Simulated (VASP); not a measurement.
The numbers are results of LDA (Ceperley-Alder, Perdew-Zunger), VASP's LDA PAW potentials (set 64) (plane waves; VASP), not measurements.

Input for VASP

**KPOINTS**
```
k-points along high-symmetry lines
10
Line-mode
Reciprocal
  0.000000   0.000000   0.000000 ! GAMMA
  0.500000   0.000000   0.000000 ! M

  0.500000   0.000000   0.000000 ! M
  0.333333   0.333333   0.000000 ! K

  0.333333   0.333333   0.000000 ! K
  0.000000   0.000000   0.000000 ! GAMMA

  0.000000   0.000000   0.000000 ! GAMMA
  0.000000   0.000000   0.500000 ! A

  0.000000   0.000000   0.500000 ! A
  0.500000   0.000000   0.500000 ! L

  0.500000   0.000000   0.500000 ! L
  0.333333   0.333333   0.500000 ! H

  0.333333   0.333333   0.500000 ! H
  0.000000   0.000000   0.500000 ! A

  0.500000   0.000000   0.500000 ! L
  0.500000   0.000000   0.000000 ! M

  0.333333   0.333333   0.500000 ! H
  0.333333   0.333333   0.000000 ! K
```

### POSCAR
```
TaSe2
12.1563760
  0.2796304607   0.0000000000   0.0000000000
 -0.1398152303   0.2421670718   0.0000000000
  0.0000000000   0.0000000000   0.9999999995
Ta Se
2 4
Cartesian
  0.0000000000   0.0000000000   0.2499999999
 -0.1398152303   0.2421670718   0.7499999996
 -0.0000001398   0.1614447953   0.1134674975
  0.1398153701   0.0807222765   0.6134674973
 -0.0000001398   0.1614447953   0.3865325022
  0.1398153701   0.0807222765   0.8865325020
```

**INCAR**
```
ALGO  =  Normal
EDIFF  =  1E-7
ENCUT  =  400
ICHARG  =  11
ISMEAR  =  0
LASPH  =  .True.
LCHARG  =  .False.
LMAXMIX  =  6
LORBIT  =  11
LREAL  =  .False.
LWAVE  =  .False.
NELM  =  100
PREC  =  Accurate
SIGMA  =  0.05
SYSTEM  =  TaSe2
```

POTCAR, in this order: Ta_pv Se (LDA.64 set). Program: vasp_std. Read from the step before: CHGCAR.

Question: What will the output report for the number of irreducible k-points (NKPTS), number of bands (NBANDS), largest plane-wave count, number of space-group operations, FFT grid (NGX, NGY, NGZ)?

Answer: 
```json
{
  "number of irreducible k-points (NKPTS)": "90",
  "number of bands (NBANDS)": "27",
  "largest_plane_wave_count": "2254",
  "number_of_space_group_operations": "24",
  "FFT grid (NGX, NGY, NGZ)": "24 × 24 × 80"
}
```

The structure comes from a measured TaSe2 entry (P6_3/mmc) of the Crystallography Open Database, whose conditions weren't checked. It was relaxed first, which changed the volume by -6 %.
